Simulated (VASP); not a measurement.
# BeZn2Se3 (P3m1) in VASP: notebook

The runs below take BeZn2Se3 through relaxation of cell and atoms, with PBE.

All numbers are computed with VASP 6.6.1; they aren't measurements. Logs are shortened: lines on timing, memory, paths and dates and some standing lists are left out, and cuts for length are marked.

## 1. The structure

It takes space group P3m1 (No. 156, trigonal). Conventional cell: a = 3.991 Å, b = 3.991 Å, c = 9.706 Å, α = 90.00°, β = 90.00°, γ = 120.00°. Be (site symmetry 3m) has 4 Se at 2.30 to 2.39 Å as nearest neighbours. Zn (site symmetry 3m) has 4 Se at 2.47 to 2.48 Å as nearest neighbours. Zn (site symmetry 3m) is surrounded by 4 Se at 2.48 to 2.49 Å. Se (site symmetry 3m) is surrounded by 4 Zn at 2.47 to 2.48 Å. Around Se (site symmetry 3m) lie 3 Be at 2.39 Å and 1 Zn at 2.49 Å. Around Se (site symmetry 3m) lie 1 Be at 2.30 Å and 3 Zn at 2.48 Å.

The cell was built by a generator and needn't be a form met in nature.

## 2. Relaxation of cell and atoms, PBE

Input file INCAR:

```
PREC = Normal ; ENCUT = 520
EDIFF = 1E-4 ; ISMEAR = 0
SIGMA = 0.15 ; LREAL = F
LASPH = T ; NELM = 60
ALGO = Fast ; ISIF = 3
LWAVE = F ; LCHARG = F
GGA = PE ; IBRION = 2
NSW = 24 ; EDIFFG = -0.08
```

Input file KPOINTS:

```
regular mesh
0
Gamma
  4 4 2
```

Input file POSCAR:

```
BeZn2Se3
1.0
    3.9913647300      0.0000000000      0.0000000000
   -1.9956823700      3.4566232500      0.0000000000
    0.0000000000      0.0000000000      9.7057508200
Be Zn Se
1 2 3
Direct
    0.3333333300      0.6666666700      0.6633769900
    0.0000000000      0.0000000000      0.9951270200
    0.6666666700      0.3333333300      0.3427090000
    0.0000000000      0.0000000000      0.2491550000
    0.6666666700      0.3333333300      0.5995470300
    0.3333333300      0.6666666700      0.9000859900
```

Potentials or basis: VASP PAW PBE potentials, release 64 (Be, Zn, Se).

Launch:

```bash
$ cat potpaw_PBE.64/Be/POTCAR potpaw_PBE.64/Zn/POTCAR potpaw_PBE.64/Se/POTCAR > POTCAR
$ mpirun -np 1 vasp_std > vasp.out
```

OUTCAR:

```text
PREC = Normal
   ENCUT = 520
   EDIFF = 1E-4
   ISMEAR = 0
   LREAL = F
   LASPH = T
   NELM = 60
   ISIF = 3
   GGA = PE
   IBRION = 2
   NSW = 24
   EDIFFG = -0.08

 ion  position               nearest neighbor table
   1  0.333  0.667  0.663-   6 2.30   5 2.39   5 2.39   5 2.39
   2  0.000  0.000  0.995-   4 2.47   6 2.48   6 2.48   6 2.48
   3  0.667  0.333  0.343-   4 2.48   4 2.48   4 2.48   5 2.49
   4  0.000  0.000  0.249-   2 2.47   3 2.48   3 2.48   3 2.48
   5  0.667  0.333  0.600-   1 2.39   1 2.39   1 2.39   3 2.49
   6  0.333  0.667  0.900-   1 2.30   2 2.48   2 2.48   2 2.48

  LATTYP: Found a hexagonal cell.
 ALAT       =     3.9913647300
 C/A-ratio  =     2.4316872740

  Lattice vectors:

 A1 = (   3.9913647300,   0.0000000000,   0.0000000000)
 A2 = (  -1.9956823700,   3.4566232500,   0.0000000000)
 A3 = (   0.0000000000,   0.0000000000,   9.7057508200)

Analysis of symmetry for initial positions (statically):
=====================================================================
 Subroutine PRICEL returns:
 Original cell was already a primitive cell.

 Routine SETGRP: Setting up the symmetry group for a
 hexagonal supercell.

 Subroutine GETGRP returns: Found  6 space group operations
 (whereof  6 operations were pure point group operations)
 out of a pool of 24 trial point group operations.

The static configuration has the point symmetry C_3v.

Analysis of symmetry for dynamics (positions and initial velocities):
=====================================================================
 Subroutine PRICEL returns:
 Original cell was already a primitive cell.

 Routine SETGRP: Setting up the symmetry group for a
 hexagonal supercell.

 Subroutine GETGRP returns: Found  6 space group operations
 (whereof  6 operations were pure point group operations)
 out of a pool of 24 trial point group operations.

The dynamic configuration has the point symmetry C_3v.

 Subroutine INISYM returns: Found  6 space group operations
 (whereof  6 operations are pure point group operations),
 and found     1 'primitive' translations

----------------------------------------------------------------------------------------

                                     Primitive cell

  volume of cell :     133.9068

  direct lattice vectors                    reciprocal lattice vectors
     3.991364730  0.000000000  0.000000000     0.250540872  0.144649840  0.000000000
    -1.995682370  3.456623250  0.000000000     0.000000000  0.289299680  0.000000000
     0.000000000  0.000000000  9.705750820     0.000000000  0.000000000  0.103031699

[... 67 lines left out ...]
   ICHARG =      2    charge: 1-file 2-atom 10-const
   ISPIN  =      1    spin polarized calculation?
   LNONCOLLINEAR =      F non collinear calculations
   LSORBIT =      F    spin-orbit coupling
   LASPH  =      T    aspherical Exc in radial PAW
   ENCUT  =  520.0 eV  38.22 Ry    6.18 a.u.   7.42  7.42 18.05*2*pi/ulx,y,z
   NELM   =     60;   NELMIN=  2; NELMDL= -5     # of ELM steps
   EDIFF  = 0.1E-03   stopping-criterion for ELM
   LREAL  =      F    real-space projection
   EDIFFG = -.8E-01   stopping-criterion for IOM
   NSW    =     24    number of steps for IOM
   IBRION =      2    ionic relax: 0-MD 1-quasi-New 2-CG
   NFREE  =      1    steps in history (QN), initial steepest desc. (CG)
   ISIF   =      3    stress and relaxation
   ISYM   =      2    0-nonsym 1-usesym 2-fastsym
   POTIM  = 0.5000    time-step for ionic-motion
   TEBEG  =    0.0;   TEEND  =   0.0 temperature during run
   PSTRESS=    0.0 pullay stress
   NELECT =      44.0000    total number of electrons
   NUPDOWN=      -1.0000    fix difference up-down
   EMIN   =  10.00;   EMAX   =-10.00  energy-range for DOS
   EFERMI =   0.00;   METHOD = LEGACY
   ISMEAR =     0;   SIGMA  =   0.15  broadening in eV -4-tet -1-fermi 0-gaus
   EFERMI_NEDOS =   21; number of points for ismear=-14 and -15
   IALGO  =     68    algorithm
   IMIX   =      4    mixing-type and parameters
     AMIX     =   0.40;   BMIX     =  1.00
     AMIX_MAG =   1.60;   BMIX_MAG =  1.00
  volume/ion in A,a.u.               =      22.32       150.61
  Fermi-wavevector in a.u.,A,eV,Ry     =   1.129687  2.134799 17.363661  1.276193
  Thomas-Fermi vector in A             =   2.266381
   LORBIT       =      0    0 simple, 1 ext, 2 COOP (PROOUT), +10 PAW based schemes
   GGA     = PE    functional components
   LHFCALC =     F    Hartree Fock is set to
   AEXX    =    0.0000 exact exchange contribution
   IVDW    =     0    specifies the selected vdW correction
   LEPSILON=     F    determine dielectric tensor
   LRPA    =     F    only Hartree local field effects (RPA)
 conjugate gradient relaxation of ions
 non-spin polarized calculation
 RMM-DIIS sequential band-by-band and
 Gauss-broadening in eV      SIGMA  =   0.15
  energy-cutoff  :      520.00
  volume of cell :      133.91
 maximum number of plane-waves:      3643
   NGX = 15   NGY = 15   NGZ = 37

--------------------------------------- Ionic step        1  -------------------------------------------

 number of electron      44.0000091 magnetization

 Free energy of the ion-electron system (eV)
  ---------------------------------------------------
  ext. energy  EPLUGINS =         0.00000000
  ---------------------------------------------------
  free energy    TOTEN  =       -20.54623988 eV

  energy without entropy =      -20.54623988  energy(sigma->0) =      -20.54623988

------------------------ aborting loop because EDIFF is reached ----------------------------------------

  FORCE on cell =-STRESS in cart. coord.  units (eV):
  Direction    XX          YY          ZZ          XY          YZ          ZX
  --------------------------------------------------------------------------------------
  -------------------------------------------------------------------------------------
  Total       -1.9016157     -1.9016157     -1.6644948      0.0000000      0.0000000      0.0000000
  in kB      -22.7525848    -22.7525848    -19.9154641      0.0000000      0.0000000      0.0000000
  external PRESSURE =     -21.8068779 kB  Pullay stress =       0.0000000 kB
[... 267 lines left out ...]
--------------------------------------- Ionic step        8  -------------------------------------------

 number of electron      44.0000024 magnetization

 Free energy of the ion-electron system (eV)
  ---------------------------------------------------
  ext. energy  EPLUGINS =         0.00000000
  ---------------------------------------------------
  free energy    TOTEN  =       -20.58555775 eV

  energy without entropy =      -20.58555775  energy(sigma->0) =      -20.58555775

 E-fermi :   2.6213     XC(G=0):  -9.2089

 val. band max:        1.9514553934   @ k =   0.0000   0.0000   0.0000
 cond. band min:       3.6984186449   @ k =   0.0000   0.0000   0.0000
 fundamental gap:      1.7469632515
 Fermi energy:         2.6212737037

 k-point     1 :       0.0000    0.0000    0.0000
  band No.  band energies     occupation
      1     -11.3845      2.00000
      2     -10.8320      2.00000
      3     -10.5982      2.00000
      4      -4.5724      2.00000
      5      -4.5724      2.00000
      6      -4.5692      2.00000
[... 254 lines left out ...]
  FREE ENERGIE OF THE ION-ELECTRON SYSTEM (eV)
  ---------------------------------------------------
  free  energy   TOTEN  =       -20.5855577526 eV

  energy  without entropy=      -20.5855577526  energy(sigma->0) =      -20.58555775

 reached required accuracy - stopping structural energy minimisation
```

OSZICAR:

```text
N       E                     dE             d eps       ncg     rms          rms(c)
DAV:   1     0.296491868964E+03    0.29649E+03   -0.20163E+04   416   0.180E+03
DAV:   2     0.837571691517E+01   -0.28812E+03   -0.28243E+03   478   0.362E+02
DAV:   3    -0.205286826474E+02   -0.28904E+02   -0.28583E+02   490   0.115E+02
DAV:   4    -0.212694547873E+02   -0.74077E+00   -0.73965E+00   504   0.186E+01
[... 49 lines left out ...]
       N       E                     dE             d eps       ncg     rms          rms(c)
DAV:   1    -0.205862156974E+02   -0.16571E-02   -0.13733E-01   430   0.276E+00    0.224E-01
RMM:   2    -0.205857079633E+02    0.50773E-03   -0.50365E-03   417   0.655E-01    0.103E-01
RMM:   3    -0.205855973754E+02    0.11059E-03   -0.74969E-04   390   0.186E-01    0.524E-02
RMM:   4    -0.205855577526E+02    0.39623E-04   -0.25781E-04   257   0.120E-01
   8 F= -.20585558E+02 E0= -.20585558E+02  d E =-.357035E-02
```

CONTCAR:

```text
BeZn2Se3
   1.00000000000000
     3.9404438400911945    0.0000000000736967    0.0000000000000000
    -1.9702219249179851    3.4125244657934446   -0.0000000000000000
     0.0000000000000000   -0.0000000000000000    9.6253920048535964
  Be              Zn              Se
     1     2     3
Direct
     0.3333333300000021    0.6666666699999979    0.6669095838325734
     0.0000000000000000    0.0000000000000000    0.9933768635924310
     0.6666666699999979    0.3333333300000021    0.3425017261436115
     0.0000000000000000    1.0000000000000000    0.2494091222134734
     0.6666666699999979    0.3333333300000021    0.5991962661418285
     0.3333333300000021    0.6666666699999979    0.8986074680760818

  0.00000000E+00  0.00000000E+00  0.00000000E+00
  0.00000000E+00  0.00000000E+00  0.00000000E+00
  0.00000000E+00  0.00000000E+00  0.00000000E+00
  0.00000000E+00  0.00000000E+00  0.00000000E+00
  0.00000000E+00  0.00000000E+00  0.00000000E+00
  0.00000000E+00  0.00000000E+00  0.00000000E+00
```

Wall time 60 s (1 thread of Intel Xeon Platinum 8488C (Sapphire Rapids), shared host); peak memory 0.19 GiB.

Results:

```
Free energy                            : -20.5856 eV
Relaxed volume                         : 21.57 Å³/atom
Relaxed cell                           : a = 3.940 Å, b = 3.940 Å, c = 9.625 Å, α = 90.00°, β = 90.00°, γ = 120.00°
Space group after relaxing (to 0.05 Å) : P3m1 (No. 156)
Energy gained by relaxing              : 6.6 meV/atom
Ionic steps                            : 8
Pressure after relaxing                : -0.3 GPa
Largest force after relaxing           : 0.076 eV/Å
Band gap on the k mesh                 : 1.75 eV, direct
```

Forces in eV/Å, atoms in the order of the input:
```
Be   0.000  0.000  0.033
Zn   0.000  0.000 -0.025
Zn   0.000  0.000  0.028
Se   0.000  0.000 -0.076
Se   0.000  0.000  0.015
Se   0.000  0.000  0.025
```

The path:
| step | energy change (eV) | largest force (eV/Å) | pressure (GPa) | volume (Å³) |
| --- | --- | --- | --- | --- |
| 1 | 0.0000 | 0.3911 | -2.18 | 133.91 |
| 2 | -0.0340 | 0.1567 | 0.88 | 128.11 |
| 3 | -0.0357 | 0.2155 | -0.10 | 129.33 |
| 4 | -0.0357 | 0.1971 | 0.53 | 129.01 |
| 5 | -0.0358 | 0.2093 | 0.13 | 129.20 |
| 6 | -0.0357 | 0.2026 | 0.11 | 129.11 |
| 7 | -0.0383 | 0.1143 | -0.21 | 129.28 |
| 8 | -0.0393 | 0.0761 | -0.26 | 129.43 |

Final structure:
```yaml
crystal:
  lattice:
    - [3.94044, 0.00000, 0.00000]
    - [-1.97022, 3.41252, 0.00000]
    - [0.00000, 0.00000, 9.62539]
  atoms:
    - { symbol: Be, position: [0.33333, 0.66667, 0.66691] }
    - { symbol: Zn, position: [0.00000, 0.00000, 0.99338] }
    - { symbol: Zn, position: [0.66667, 0.33333, 0.34250] }
    - { symbol: Se, position: [0.00000, 0.00000, 0.24941] }
    - { symbol: Se, position: [0.66667, 0.33333, 0.59920] }
    - { symbol: Se, position: [0.33333, 0.66667, 0.89861] }
```

Levels at points of the mesh, in eV from the valence-band top:
```tsv
k point	band 18	band 19	band 20	band 21	band 22	band 23	band 24	band 25	band 26
(0.00, 0.00, 0.00)	-0.54	-0.54	-0.19	0.00	0.00	1.75	2.93	3.12	4.85
(0.50, 0.00, 0.00)	-2.42	-2.07	-2.00	-1.40	-1.18	2.68	3.46	3.76	3.96
(0.00, 0.00, 0.50)	-1.32	-0.37	-0.37	-0.16	-0.16	2.75	2.94	3.02	4.93
(0.50, 0.00, 0.50)	-2.76	-2.40	-1.77	-1.02	-0.88	2.71	3.09	3.69	4.50
```

Caveat: the k mesh is coarse (spacing up to 0.45 Å⁻¹), so the values aren't converged; the relaxation stopped at a loose force limit of 0.08 eV/Å, so its end isn't a converged minimum.

## 3. Relaxation of cell and atoms, PBE

This run uses another cell than the first one, of 19.93 Å³/atom, 0.893 times its volume.

INCAR is that of step 2.

Input file KPOINTS:

```
regular mesh
0
Gamma
  3 3 4
```

Input file POSCAR:

```
BeZn2Se3
1.0
    5.9403041500      0.0000000000      0.0000000000
   -2.9701520800      5.1444543000      0.0000000000
    0.0000000000      0.0000000000      3.9121970600
Be Zn Se
1 2 3
Direct
    0.0000000000      0.0000000000      0.0000000000
    0.6666666700      0.3333333300      0.0000000000
    0.3333333300      0.6666666700      0.0000000000
    0.0000000000      0.5000000000      0.5000000000
    0.5000000000      0.5000000000      0.5000000000
    0.5000000000      0.0000000000      0.5000000000
```

Potentials or basis: VASP PAW PBE potentials, release 64 (Be, Zn, Se).

Launch:

```bash
$ cat potpaw_PBE.64/Be/POTCAR potpaw_PBE.64/Zn/POTCAR potpaw_PBE.64/Se/POTCAR > POTCAR
$ mpirun -np 1 vasp_std > vasp.out
```

Run time: 85 s. Hardware: 1 thread of Intel Xeon Platinum 8488C (Sapphire Rapids), shared host; peak memory 0.19 GiB.

The run converged. Its results:

- Free energy: -13.2878 eV
- Relaxed volume: 22.57 Å³/atom
- Relaxed cell: a = 6.459 Å, b = 6.459 Å, c = 3.748 Å, α = 90.00°, β = 90.00°, γ = 120.00°
- Space group after relaxing (to 0.05 Å): P6/mmm (No. 191)
- Energy gained by relaxing: 89.3 meV/atom
- Ionic steps: 9
- Pressure after relaxing: 0.3 GPa
- Band gap on the k mesh: none (metal or under the smearing width)

Stress tensor (GPa, compression positive):
```
0.25 0.00 0.00
0.00 0.25 0.00
0.00 0.00 0.38
```

Step by step:
```tsv
step	energy change (eV)	largest force (eV/Å)	pressure (GPa)	volume (Å³)
1	0.0000	0.0000	6.95	119.56
2	-0.3957	0.0000	0.23	135.08
3	-0.3478	0.0000	-3.09	144.28
4	-0.3977	0.0000	-1.21	138.17
5	-0.5008	0.0000	-0.98	138.37
6	-0.5301	0.0000	-1.24	138.39
7	-0.5317	0.0000	-0.56	138.38
8	-0.5320	0.0000	-0.84	138.38
9	-0.5357	0.0000	0.30	135.39
```

Final structure:
```xyz
6
Lattice="6.4587 0.0000 0.0000 -3.2293 5.5934 0.0000 0.0000 0.0000 3.7479" Properties=species:S:1:pos:R:3 pbc="T T T"
Be    0.0000    0.0000    0.0000
Zn    3.2293    1.8645    0.0000
Zn    0.0000    3.7289    0.0000
Se   -1.6147    2.7967    1.8739
Se    1.6147    2.7967    1.8739
Se    3.2293    0.0000    1.8739
```

Levels at points of the mesh, in eV from the Fermi level:
| k point | band 18 | band 19 | band 20 | band 21 | band 22 | band 23 | band 24 | band 25 | band 26 |
| --- | --- | --- | --- | --- | --- | --- | --- | --- | --- |
| (0.00, 0.00, 0.00) | -1.89 | -0.34 | -0.34 | -0.05 | 0.15 | 0.15 | 0.23 | 3.71 | 3.72 |
| (0.00, 0.00, 0.50) | -2.81 | -2.81 | -2.05 | -0.01 | 0.58 | 0.91 | 0.91 | 1.03 | 1.25 |

Caveat: the k mesh is coarse (spacing up to 0.41 Å⁻¹), so the values aren't converged; the relaxation stopped at a loose force limit of 0.08 eV/Å, so its end isn't a converged minimum.

## 4. Relaxation of cell and atoms, PBE

This run uses another cell than the first one, of 24.64 Å³/atom, 1.104 times its volume.

INCAR is that of step 3.

Input file KPOINTS:

```
regular mesh
0
Gamma
  4 4 2
```

Input file POSCAR:

```
BeZn2Se3
1.0
    4.2041439600      0.0000000000      0.0000000000
   -2.1020719800      3.6408954700      0.0000000000
    0.0000000000      0.0000000000      9.6568774000
Be Zn Se
1 2 3
Direct
    0.0000000000      0.0000000000      0.5000000000
    0.0000000000      0.0000000000      0.7907697100
    0.0000000000      0.0000000000      0.2092302900
    0.3333333300      0.6666666700      0.0000000000
    0.6666666700      0.3333333300      0.0000000000
    0.0000000000      0.0000000000      0.0000000000
```

Launch:

```bash
$ cat potpaw_PBE.64/Be/POTCAR potpaw_PBE.64/Zn/POTCAR potpaw_PBE.64/Se/POTCAR > POTCAR
$ mpirun -np 1 vasp_std > vasp.out
```

Wall time 3.9 min (1 thread of Intel Xeon Platinum 8488C (Sapphire Rapids), shared host); peak memory 0.2 GiB.

The run converged. Its results:

```yaml
Free_energy: -12.2020 eV
Relaxed_volume: 33.77 Å³/atom
Relaxed_cell: a = 5.075 Å, b = 5.075 Å, c = 9.083 Å, α = 90.00°, β = 90.00°, γ = 120.00°
Space_group_after_relaxing_to_0.05_Å: P6/mmm (No. 191)
Energy_gained_by_relaxing: 1375.0 meV/atom
Ionic_steps: 24
Pressure_after_relaxing: 0.0 GPa
Largest_force_after_relaxing: 0.052 eV/Å
Band_gap_on_the_k_mesh: none (metal or under the smearing width)
```

Forces on the atoms (eV/Å):
```
Be   0.000  0.000  0.000
Zn   0.000  0.000 -0.052
Zn   0.000  0.000  0.052
Se   0.000  0.000  0.000
Se   0.000  0.000  0.000
Se   0.000  0.000  0.000
```

Stress tensor (GPa, compression positive):
```
-0.02  0.00  0.00
 0.00 -0.02  0.00
 0.00  0.00  0.06
```

Step by step:
```
step  energy change (eV)  largest force (eV/Å)  pressure (GPa)  volume (Å³)
   1              0.0000                8.5404           32.39       147.82
   2              6.9360                0.3626           -3.26       281.56
   3             -4.1569                0.0599           -1.23       261.18
   4             -6.9889                0.2881           -3.08       256.80
   5             -6.7019                1.8910            4.41       197.38
   6             -7.2425                0.6010           -1.58       235.12
   7             -7.2602                0.8042           -1.40       227.70
   8             -7.2303                1.0039           -0.60       220.24
   9             -7.2528                0.8562           -0.63       224.21
  10             -7.4576                0.9580           -0.41       219.08
  11             -8.0897                1.0684           -0.35       202.80
  12             -1.2084                4.6644           22.36       166.03
  13             -7.9869                1.7947            0.62       200.55
  14             -7.8171                1.5593            3.83       189.92
  15             -8.0255                1.8062            1.52       196.81
  16             -8.1404                0.9959            1.62       197.15
  17             -8.1584                0.5650            1.56       197.31
  18             -8.2242                0.3503            0.44       200.75
  19             -8.2440                0.2190           -0.09       203.41
  20             -8.2452                0.1862           -0.20       204.19
  21             -8.2452                0.1834           -0.27       204.33
  22             -8.2475                0.1311           -0.26       203.71
  23             -8.2504                0.0174            0.38       201.86
  24             -8.2499                0.0524            0.00       202.62
```

Final structure:
```
CELL_PARAMETERS angstrom
5.07532 0.00000 0.00000
-2.53766 4.39536 0.00000
0.00000 0.00000 9.08299
ATOMIC_POSITIONS crystal
Be 0.00000 0.00000 0.50000
Zn 0.00000 0.00000 0.73790
Zn 0.00000 0.00000 0.26210
Se 0.33333 0.66667 0.00000
Se 0.66667 0.33333 0.00000
Se 0.00000 0.00000 0.00000
```

Levels at points of the mesh, in eV from the Fermi level:
| k point | band 19 | band 20 | band 21 | band 22 | band 23 | band 24 | band 25 | band 26 |
| --- | --- | --- | --- | --- | --- | --- | --- | --- |
| (0.00, 0.00, 0.00) | -4.35 | -2.43 | -1.90 | -0.54 | 0.39 | 1.53 | 1.53 | 3.05 |
| (0.50, 0.00, 0.00) | -2.36 | -2.13 | -1.47 | -0.25 | -0.14 | 0.26 | 0.65 | 0.92 |
| (0.00, 0.00, 0.50) | -4.09 | -3.64 | -1.95 | -0.54 | 1.30 | 1.30 | 2.18 | 3.48 |
| (0.50, 0.00, 0.50) | -2.74 | -2.36 | -1.47 | -0.11 | 0.06 | 0.26 | 0.61 | 0.86 |

Caveat: the k mesh is coarse (spacing up to 0.43 Å⁻¹), so the values aren't converged; the volume moved by over 15 % at a fixed basis, so the end points are rough; the relaxation stopped at a loose force limit of 0.08 eV/Å, so its end isn't a converged minimum.
